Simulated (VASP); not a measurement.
# MnCuO2 (Crednerite): structure and properties in VASP, part 4 of 10

How well does PBEsol + U reproduce what experiment finds for MnCuO2 (Crednerite)? The cell is relaxed first, and properties follow on it. The start is a cell from a database of measured crystal structures.

VASP 6.6.1; PBEsol, DFT+U (Cu d 5 eV, Mn d 4 eV), spin-polarised from a ferromagnetic start; plane waves and PAW (Mn_pv, Cu, O).

Still holding for the runs below: The cell holds one magnetic atom, so no antiferromagnetic order fits into it.

So far, gap on the k-mesh (eV): step 2 (relaxing cell and atoms (PBEsol + U)) 0.405; step 3 (second relaxation) 0.405.

The database entry behind the starting cell differs from later determinations by our own check (a about 1 % short, old inner coordinates), so it need not match the best structure at ambient conditions.

## (4) Single point with fields (PBEsol + U)

A single point on the relaxed cell gives a clean self-consistent state, with density, ELF and potential written out.

Input file INCAR:

```
SYSTEM = MnCuO2
PREC = Accurate
ENCUT = 520
EDIFF = 1E-06
NELM = 100
ISMEAR = 0
SIGMA = 0.05
LREAL = .FALSE.
ALGO = Normal
GGA = PS
NBANDS = 26
ISPIN = 2
MAGMOM = 4 0.6 0 0
LDAU = .TRUE.
LDAUTYPE = 2
LDAUL = 2 2 -1
LDAUU = 4 5 0
LDAUJ = 0 0 0
LDAUPRINT = 1
LASPH = .TRUE.
LMAXMIX = 4
LORBIT = 11
LWAVE = .FALSE.
LCHARG = .TRUE.
ISIF = 2
LELF = .TRUE.
LVHAR = .TRUE.
```

Input file POSCAR:

```
MnCuO2
1.0
    2.7926571158     -1.4583286311      0.0299771144
    2.7926571158      1.4583286311      0.0299771144
   -1.4439861849      0.0000000000      5.6408443961
Mn Cu O
1 1 2
Direct
    0.0000000000      0.0000000000      0.0000000000
    0.5000000000      0.5000000000      0.5000000000
    0.4021530575      0.4021530575      0.1806834249
    0.5978469425      0.5978469425      0.8193165751
```

Input file KPOINTS:

```
Automatic mesh
0
Gamma
9 9 4
0 0 0
```

Potentials, in the order of the species: Mn_pv, Cu and O (PBE family, release 64).

Run with:

```bash
$ mpirun -np 4 vasp_std
```

Log:

```text
[banner, memory and clock lines left out]
running    4 mpi-ranks, on    1 nodes
 distrk:  each k-point on    4 cores,    1 groups
 distr:  one band on    1 cores,    4 groups

 POSCAR found type information on POSCAR MnCuO
 POSCAR found :  3 types and       4 ions
 [... a notice as in an earlier step ...]

 LDA part: xc-table for (Slater+PW92), standard interpolation
|                                                                             |
|           W    W    AA    RRRRR   N    N  II  N    N   GGGG   !!!           |
|           W    W   A  A   R    R  NN   N  II  NN   N  G    G  !!!           |
|           W    W  A    A  R    R  N N  N  II  N N  N  G       !!!           |
|           W WW W  AAAAAA  RRRRR   N  N N  II  N  N N  G  GGG   !            |
|           WW  WW  A    A  R   R   N   NN  II  N   NN  G    G                |
|           W    W  A    A  R    R  N    N  II  N    N   GGGG   !!!           |
|                                                                             |
|     The number of bands has been changed from the values supplied in        |
|     The orbitals not found in the WAVECAR file will be initialized with     |
|     random numbers, which is usually adequate. For correlated               |
|     calculations, however, you should redo the groundstate calculation.     |
|     I found NBANDS = 26. Now, NBANDS = 28.                                  |
|                                                                             |

 POSCAR, INCAR and KPOINTS ok, starting setup
 FFT: planning ... GRIDC
 FFT: planning ... GRID_SOFT
 FFT: planning ... GRID
 WAVECAR not read
 entering main loop
       N       E                     dE             d eps       ncg     rms          rms(c)
DAV:   1     0.373065535490E+03    0.37307E+03   -0.18666E+04 11204   0.175E+03
DAV:   2     0.100442442179E+02   -0.36302E+03   -0.33651E+03 10872   0.426E+02
DAV:   3    -0.285561925140E+02   -0.38600E+02   -0.37355E+02 12328   0.148E+02
DAV:   4    -0.296520301210E+02   -0.10958E+01   -0.10921E+01 12196   0.259E+01
DAV:   5    -0.296790289653E+02   -0.26999E-01   -0.26995E-01 12280   0.441E+00    0.231E+01
DAV:   6    -0.258336819732E+02    0.38453E+01   -0.26065E+01 15176   0.755E+01    0.206E+01
DAV:   7    -0.257489704915E+02    0.84711E-01   -0.37651E+00 12552   0.362E+01    0.117E+01
DAV:   8    -0.257872301553E+02   -0.38260E-01   -0.60836E-01 13384   0.653E+00    0.699E+00
DAV:   9    -0.257587581185E+02    0.28472E-01   -0.85417E-02 16368   0.809E+00    0.130E+00
DAV:  10    -0.257624028515E+02   -0.36447E-02   -0.32196E-02 13684   0.403E+00    0.273E-01
DAV:  11    -0.257629222991E+02   -0.51945E-03   -0.28832E-03 14988   0.634E-01    0.130E-01
DAV:  12    -0.257629841924E+02   -0.61893E-04   -0.42246E-04 14760   0.409E-01    0.774E-02
DAV:  13    -0.257629998070E+02   -0.15615E-04   -0.11729E-04 15144   0.214E-01    0.295E-02
DAV:  14    -0.257630064305E+02   -0.66235E-05   -0.15984E-05 14920   0.870E-02    0.840E-03
DAV:  15    -0.257630068960E+02   -0.46548E-06   -0.17472E-06  8624   0.173E-02
   1 F= -.25763007E+02 E0= -.25763007E+02  d E =-.165209E-10  mag=     4.0000
```

It took 39 s on 4 MPI ranks of AMD EPYC 9R45, shared host; peak memory 0.69 GiB; 2.6 min of CPU time.

From OUTCAR (step 4):

```text
The static configuration has the point symmetry C_2h.

 Found     95 irreducible k-points:

   k-points           NKPTS =     95   k-points in BZ     NKDIM =     95   number of bands    NBANDS=     28

   NELECT =      36.0000    total number of electrons

atom =   1  type =  1  l = 2

 onsite density matrix

spin component  1

  0.8024  0.2082  0.0000  0.0000  0.0000
  0.2082  0.6654  0.0000  0.0000  0.0000
  0.0000  0.0000  0.9553 -0.0050  0.0011
  0.0000  0.0000 -0.0050  0.9664  0.0096
  0.0000  0.0000  0.0011  0.0096  0.9705

spin component  2

  0.1189 -0.0983  0.0000  0.0000  0.0000
 -0.0983  0.1754  0.0000  0.0000  0.0000
  0.0000  0.0000  0.0401 -0.0039  0.0061
  0.0000  0.0000 -0.0039  0.0900  0.0361
  0.0000  0.0000  0.0061  0.0361  0.0891

 occupancies and eigenvectors

  o =  0.0370  v =  0.0000  0.0000  0.0000  0.0000  0.0000  0.0000  0.0000  0.9182  0.2675 -0.2922      0.0000  0.0000  0.0000  0.0000  0.0000  0.0000  0.0000  0.0000  0.0000  0.0000
  o =  0.0448  v =  0.0000  0.0000  0.0000  0.0000  0.0000 -0.7988 -0.6016  0.0000  0.0000  0.0000      0.0000  0.0000  0.0000  0.0000  0.0000  0.0000  0.0000  0.0000  0.0000  0.0000
  o =  0.0565  v =  0.0000  0.0000  0.0000  0.0000  0.0000  0.0000  0.0000 -0.3958  0.6516 -0.6472      0.0000  0.0000  0.0000  0.0000  0.0000  0.0000  0.0000  0.0000  0.0000  0.0000
  o =  0.1257  v =  0.0000  0.0000  0.0000  0.0000  0.0000  0.0000  0.0000  0.0172  0.7099  0.7041      0.0000  0.0000  0.0000  0.0000  0.0000  0.0000  0.0000  0.0000  0.0000  0.0000
  o =  0.2494  v =  0.0000  0.0000  0.0000  0.0000  0.0000 -0.6016  0.7988  0.0000  0.0000  0.0000      0.0000  0.0000  0.0000  0.0000  0.0000  0.0000  0.0000  0.0000  0.0000  0.0000
  o =  0.5147  v =  0.5862 -0.8101  0.0000  0.0000  0.0000  0.0000  0.0000  0.0000  0.0000  0.0000      0.0000  0.0000  0.0000  0.0000  0.0000  0.0000  0.0000  0.0000  0.0000  0.0000
  o =  0.9520  v =  0.0000  0.0000  0.8227  0.4829 -0.2999  0.0000  0.0000  0.0000  0.0000  0.0000      0.0000  0.0000  0.0000  0.0000  0.0000  0.0000  0.0000  0.0000  0.0000  0.0000
  o =  0.9531  v = -0.8101 -0.5862  0.0000  0.0000  0.0000  0.0000  0.0000  0.0000  0.0000  0.0000      0.0000  0.0000  0.0000  0.0000  0.0000  0.0000  0.0000  0.0000  0.0000  0.0000
  o =  0.9617  v =  0.0000  0.0000 -0.5596  0.5947 -0.5772  0.0000  0.0000  0.0000  0.0000  0.0000      0.0000  0.0000  0.0000  0.0000  0.0000  0.0000  0.0000  0.0000  0.0000  0.0000
  o =  0.9785  v =  0.0000  0.0000 -0.1004  0.6427  0.7595  0.0000  0.0000  0.0000  0.0000  0.0000      0.0000  0.0000  0.0000  0.0000  0.0000  0.0000  0.0000  0.0000  0.0000  0.0000

atom =   2  type =  2  l = 2

 onsite density matrix

spin component  1

spin component  2

  0.9527  0.0007  0.0000  0.0000  0.0000
  0.0007  0.9688  0.0000  0.0000  0.0000
  0.0000  0.0000  0.8709 -0.0075 -0.0012
  0.0000  0.0000 -0.0075  0.9691  0.0007
  0.0000  0.0000 -0.0012  0.0007  0.9524

 occupancies and eigenvectors

  o =  0.8699  v =  0.0000  0.0000  0.9978  0.0614  0.0266  0.0000  0.0000  0.0000  0.0000  0.0000      0.0000  0.0000  0.0000  0.0000  0.0000  0.0000  0.0000  0.0000  0.0000  0.0000
  o =  0.8703  v =  0.0000  0.0000  0.0000  0.0000  0.0000  0.0000  0.0000  0.9970  0.0757  0.0135      0.0000  0.0000  0.0000  0.0000  0.0000  0.0000  0.0000  0.0000  0.0000  0.0000
  o =  0.9505  v = -0.8075 -0.5899  0.0000  0.0000  0.0000  0.0000  0.0000  0.0000  0.0000  0.0000      0.0000  0.0000  0.0000  0.0000  0.0000  0.0000  0.0000  0.0000  0.0000  0.0000
  o =  0.9515  v =  0.0000  0.0000  0.0231  0.0567 -0.9981  0.0000  0.0000  0.0000  0.0000  0.0000      0.0000  0.0000  0.0000  0.0000  0.0000  0.0000  0.0000  0.0000  0.0000  0.0000
  o =  0.9524  v =  0.0000  0.0000  0.0000  0.0000  0.0000  0.0000  0.0000  0.0100  0.0458 -0.9989      0.0000  0.0000  0.0000  0.0000  0.0000  0.0000  0.0000  0.0000  0.0000  0.0000
  o =  0.9527  v =  0.0000  0.0000  0.0000  0.0000  0.0000 -0.9989  0.0463  0.0000  0.0000  0.0000      0.0000  0.0000  0.0000  0.0000  0.0000  0.0000  0.0000  0.0000  0.0000  0.0000
  o =  0.9549  v = -0.5899  0.8075  0.0000  0.0000  0.0000  0.0000  0.0000  0.0000  0.0000  0.0000      0.0000  0.0000  0.0000  0.0000  0.0000  0.0000  0.0000  0.0000  0.0000  0.0000
  o =  0.9636  v =  0.0000  0.0000 -0.0628  0.9965  0.0552  0.0000  0.0000  0.0000  0.0000  0.0000      0.0000  0.0000  0.0000  0.0000  0.0000  0.0000  0.0000  0.0000  0.0000  0.0000
  o =  0.9689  v =  0.0000  0.0000  0.0000  0.0000  0.0000  0.0463  0.9989  0.0000  0.0000  0.0000      0.0000  0.0000  0.0000  0.0000  0.0000  0.0000  0.0000  0.0000  0.0000  0.0000
  o =  0.9697  v =  0.0000  0.0000  0.0000  0.0000  0.0000  0.0000  0.0000 -0.0762  0.9961  0.0449      0.0000  0.0000  0.0000  0.0000  0.0000  0.0000  0.0000  0.0000  0.0000  0.0000

 E-fermi :   5.0810

 spin component 1
 k-point     1 :       0.0000    0.0000    0.0000
  band No.  band energies     occupation
    ...
     16       2.0838      1.00000
     17       2.1811      1.00000
     18       2.2831      1.00000
     19       2.3612      1.00000
     20       4.8782      1.00000
     21       6.5818      0.00000
     22       6.9990      0.00000
     23      10.9865      0.00000
     24      12.7769      0.00000
     25      17.7051      0.00000
    ...

 k-point     2 :       0.1111   -0.0000    0.0000
  band No.  band energies     occupation
    ...
     16       2.0450      1.00000
     17       2.1091      1.00000
     18       2.2630      1.00000
     19       2.6266      1.00000
     20       4.7026      1.00000
     21       6.2758      0.00000
     22       7.2833      0.00000
     23      11.4905      0.00000
     24      12.9707      0.00000
     25      17.9365      0.00000
    ...

 k-point     3 :       0.2222   -0.0000    0.0000
  band No.  band energies     occupation
    ...
     16       2.1227      1.00000
     17       2.3803      1.00000
     18       2.6387      1.00000
     19       2.9626      1.00000
     20       4.2925      1.00000
     21       5.8082      0.00000
     22       7.7820      0.00000
     23      12.5497      0.00000
     24      13.3799      0.00000
     25      16.4539      0.00000
    ...

 k-point     4 :       0.3333   -0.0000    0.0000
  band No.  band energies     occupation
    ...
     16       2.3127      1.00000
     17       2.7068      1.00000
     18       3.0490      1.00000
     19       3.3770      1.00000
     20       3.9982      1.00000
     21       5.6616      0.00000
     22       8.1264      0.00000
     23      12.5912      0.00000
     24      13.6299      0.00000
     25      15.4399      0.00000
    ...

  Total       -0.0141665     -0.0045780      0.0066263      0.0000000      0.0000000     -0.0006520
  in kB       -0.4926447     -0.1592027      0.2304317      0.0000000      0.0000000     -0.0226726
  external PRESSURE =      -0.1404719 kB  Pullay stress =       0.0000000 kB

 POSITION                                       TOTAL-FORCE (eV/Angst)
 -----------------------------------------------------------------------------------
      0.00000      0.00000      0.00000         0.000000      0.000000      0.000000
      2.07066      0.00000      2.85040        -0.000000      0.000000      0.000000
      1.98525      0.00000      1.04332        -0.000288      0.000000     -0.003066
      2.15608      0.00000      4.65748         0.000288      0.000000      0.003066
 -----------------------------------------------------------------------------------
    total drift:                                0.000000     -0.000000      0.000000

  FREE ENERGIE OF THE ION-ELECTRON SYSTEM (eV)
  ---------------------------------------------------
  free  energy   TOTEN  =       -25.7630068960 eV

  energy  without entropy=      -25.7630068960  energy(sigma->0) =      -25.76300690

[... 10 parts as in an earlier step ...]

[... 9 further parts left out ...]
```

With spin, VASP writes an ELF for each channel.

Numbers from this step:

```
SCF cycles        : 15
bands             : 28
Fermi energy      : 5.081 eV
pressure          : -0.01405 GPa
gap on the k-mesh : 0.4052 eV
```

Valence electrons inside each PAW sphere by angular momentum. Sphere charges, by row:

```csv
atom,s (e),p (e),d (e),tot (e)
Mn1,0.295,6.331,4.847,11.47
Cu2,0.428,0.331,9.381,10.14
O3,1.552,3.468,0,5.021
O4,1.552,3.468,0,5.021
```

Spin density in the ac plane of the conventional cell at fractional y = 0.000, with atoms of Mn and Cu and O within 0.2 Å of it.

Ten even steps from '_' (-0.1 e/Å³) to '@' (5.6 e/Å³), each cell a mean:
```
##::______________________::##
..__________________________::
______________________________
______________________________
______________________________
______________________________
______________________________
______________________________
______________________________
______________________________
______________________________
______________________________
______________________________
==::________________________::
@@==______________________::##
```
Columns run along a (5.6 Å), rows up along c (5.8 Å), edges of the conventional cell, whose origin can differ from the input's. Atoms in or near the plane, at fractional coordinates: Mn at (0.00, 0.00), Cu at (0.50, 0.50), O at (0.40, 0.18), O at (0.60, 0.82).

Valence density in the ac plane of the conventional cell at fractional y = 0.000, with atoms of Mn and Cu and O within 0.2 Å of it. It is the smooth field of the valence electrons, not physical close to the nuclei.

Values in e/Å³, 15 rows by 15 columns, each cell a mean:
```
11  4  0  0  0  0  0  0  1  1  1  0  0  3 11
 3  1  0  0  0  0  0  1  3  4  3  1  0  1  3
 0  0  0  0  0  0  0  2  6  7  3  1  0  0  0
 0  0  0  0  0  0  0  2  4  4  1  0  0  0  0
 0  0  0  0  0  0  0  1  1  1  0  0  0  0  0
 0  0  0  0  0  0  1  2  2  1  0  0  0  0  0
 0  0  0  0  0  0  3 10  8  2  0  0  0  0  0
 0  0  0  0  0  1  7 15 10  2  0  0  0  0  0
 0  0  0  0  0  1  4  6  3  1  0  0  0  0  0
 0  0  0  0  0  0  1  1  1  0  0  0  0  0  0
 0  0  0  0  0  1  2  2  1  0  0  0  0  0  0
 0  0  0  0  1  4  6  3  1  0  0  0  0  0  0
 1  1  0  0  2  6  6  3  1  0  0  0  0  0  0
 7  4  1  0  1  2  2  1  0  0  0  0  0  1  4
15  7  1  0  0  1  0  0  0  0  0  0  0  3 11
```
Columns run along a (5.6 Å), rows up along c (5.8 Å), edges of the conventional cell, whose origin can differ from the input's. Atoms in or near the plane, at fractional coordinates: Mn at (0.00, 0.00), Cu at (0.50, 0.50), O at (0.40, 0.18), O at (0.60, 0.82).

ELF of up spins in the ac plane of the conventional cell at fractional y = 0.000, with atoms of Mn and Cu and O within 0.2 Å of it. It is the smooth field of the valence electrons, not physical close to the nuclei.

Ten even steps from '0' (0.01) to '9' (0.81), each cell a mean:
```
132101125773231
321000278896233
110001597697112
000001699995100
000001357642000
000001111111000
111112100121111
111112000121111
110111001111011
000012332110000
000158996200000
111399798300000
331498696200012
232389873000123
023145421221231
```
Columns run along a (5.6 Å), rows up along c (5.8 Å), edges of the conventional cell, whose origin can differ from the input's. Atoms in or near the plane, at fractional coordinates: Mn at (0.00, 0.00), Cu at (0.50, 0.50), O at (0.40, 0.18), O at (0.60, 0.82).

In this run the pressure is -0.01 GPa, small enough to go on.

[end of part 4 of 10]

[Lines on the potential files, build, host, timing and source positions are cut from VASP's logs without a mark.]

[Logs are printed without paths, hosts, clocks, repeated set-up lines and the standing remarks that a program may print on its own settings, such as how far it seeks lower states.]

[Hosts, paths, dates, database ids (printed as entryN), source tags and the programs' standing remarks are cut or masked in the printed files.]

[A measured line is paired with the nearest computed mode of its activity, which favours agreement.]

[In band tables of VASP the shares of atoms and orbitals are scaled to a sum of 1 inside the atoms' spheres.]
